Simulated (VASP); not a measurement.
Method: PBE GGA, VASP's PBE PAW potentials (set 64) (plane waves; VASP).

The input files of a VASP run:

INCAR:
```
NSW  =  40
EDIFFG  =  -0.02
ISIF  =  3   ! ions, shape and volume
LASPH  =  T   ! aspherical one-centre terms
LWAVE  =  F
PREC  =  Accurate
GGA  =  PE   ! PBE
SYSTEM  =  MgF2
LCHARG  =  F
IBRION  =  2
LREAL  =  F   ! projection in real space or not
EDIFF  =  1E-6   ! SCF stop (eV)
SIGMA  =  0.05
NELM  =  100   ! most electronic steps
ENCUT  =  620
ISMEAR  =  0
PSTRESS  =  450
ALGO  =  Normal   ! blocked Davidson
```

**POSCAR**
```
MgF2
1
    4.3549836144     0.0000000000     0.0000000000
    0.0000000000     4.3549836144     0.0000000000
    0.0000000000     0.0000000000     2.9049441170
Mg F
2 4
Direct
  0.0000000000   0.0000000000   0.0000000000
  0.5000000000   0.5000000000   0.5000000000
  0.3009395651   0.3009395651   0.0000000000
  0.8009395651   0.1990604349   0.5000000000
  0.1990604349   0.8009395651   0.5000000000
  0.6990604349   0.6990604349   0.0000000000
```

### KPOINTS
```
Automatic mesh
0
Gamma
5 5 8
0 0 0
```

POTCAR, in this order: Mg F (PBE.64 set). Program: vasp_std.

Energy and stress use the plane-wave basis of the starting cell.

What does the run give for the energy per atom (σ→0), volume per atom, band gap (on the k-mesh)?

```json
{
 "energy per atom (σ→0)": "-4.961 eV/atom",
 "band gap (on the k-mesh)": "8.84 eV",
 "volume_per_atom": "8.63 Å³/atom"
}
```

OSZICAR:
```
...
DAV:   5    -0.297629381619E+02   -0.75142E-07   -0.30092E-06  1240   0.162E-02
   5 F= -.15213484E+02 E0= -.15213484E+02  d E =-.401000E-03
       N       E                     dE             d eps       ncg     rms          rms(c)
DAV:   1    -0.297641037767E+02   -0.11657E-02   -0.20327E-02  1200   0.134E+00    0.532E-02
DAV:   2    -0.297641126157E+02   -0.88390E-05   -0.39470E-04  1368   0.175E-01    0.303E-02
DAV:   3    -0.297640968276E+02    0.15788E-04   -0.12303E-05  1360   0.438E-02    0.772E-03
DAV:   4    -0.297640959575E+02    0.87011E-06   -0.36803E-06  1208   0.193E-02
   6 F= -.15213543E+02 E0= -.15213543E+02  d E =-.460468E-03
```

The compound is MgF2 in the rutile structure. This run relaxes it under an external pressure of 45 GPa. Symmetry was kept, so distortions that lower it aren't found.
